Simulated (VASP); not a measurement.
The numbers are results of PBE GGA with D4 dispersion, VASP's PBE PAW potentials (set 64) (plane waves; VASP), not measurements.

VASP input:

KPOINTS:
```
Automatic mesh
0
Gamma
8 8 8
0 0 0
```

INCAR:
```
SYSTEM = AlSb
PREC = Accurate; ENCUT = 520; LREAL = .False.
LASPH = .True.
EDIFF = 1E-7; NELM = 100; ALGO = Normal
LMAXMIX = 4
ISMEAR = 0; SIGMA = 0.05
GGA = PE; IVDW = 13
ISIF = 2
LWAVE = .False.; LCHARG = .False.
```

**POSCAR**
```
AlSb
1
    0.0000000000     3.1075728677     3.1075728677
    3.1075728677     0.0000000000     3.1075728677
    3.1075728677     3.1075728677     0.0000000000
Al Sb
1 1
Direct
  0.0000000000   0.0000000000   0.0000000000
  0.2500000000   0.2500000000   0.2500000000
```

POTCAR, in this order: Al Sb (PBE.64 set). Program: vasp_std.

Unless said otherwise, spin-orbit coupling is left out, though it shifts the bands of the heavy elements here.

Q: What does the run give for the energy per atom (σ→0), dispersion energy, pressure, band gap (on the k-mesh)?

A: 
The energy per atom (σ→0) is -4438 meV/atom and the dispersion energy is -0.664 eV. The band gap (on the k-mesh) comes out as 1.24 eV and the pressure is -1.52 GPa.

### OSZICAR
```
...
DAV:   8    -0.821231209490E+01   -0.76507E-03   -0.64462E-03   488   0.466E-01    0.944E-02
DAV:   9    -0.821264287719E+01   -0.33078E-03   -0.55839E-04   600   0.159E-01    0.315E-02
DAV:  10    -0.821266757852E+01   -0.24701E-04   -0.27247E-05   648   0.308E-02    0.169E-02
DAV:  11    -0.821269664308E+01   -0.29065E-04   -0.53946E-05   512   0.490E-02    0.349E-03
DAV:  12    -0.821269707215E+01   -0.42906E-06   -0.52567E-07   672   0.552E-03    0.234E-03
DAV:  13    -0.821269726967E+01   -0.19753E-06   -0.73714E-08   544   0.199E-03    0.113E-03
DAV:  14    -0.821269729539E+01   -0.25715E-07   -0.19925E-08   280   0.673E-04
   1 F= -.88769792E+01 E0= -.88769792E+01  d E =-.838619E-16
```

The compound is AlSb in the zinc blende structure. This cell is one point of a volume scan, at 1.03 of the reference volume.
